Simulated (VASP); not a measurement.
Four VASP jobs (plane waves, PAW):

A. ZnCdSe$_{2}$ (space group P-4m2), 4 atoms, LDA, DFPT for ε and Born charges (no phonon modes), 400 eV, 6×6×4 Γ-centred mesh
B. RuAl (CsCl type), 2 atoms, LDA, static run, 520 eV, 12×12×12 Γ-centred mesh
C. PbSe (rock salt), 2 atoms, revTPSS, static run plus bands along high-symmetry lines, 520 eV, 8×8×8 Γ-centred mesh
D. NbB (relaxed from the zinc blende structure, space group F-43m), 2 atoms, PBEsol, static run, 520 eV, 14×14×14 Γ-centred mesh

The timings are rough (shared machines, no repeats); factors under 2 mean little.

Q: Order them by core time, cheapest first.

A: B (7 core-seconds), D (20 core-seconds), C (90 core-seconds), A (6 core-minutes)
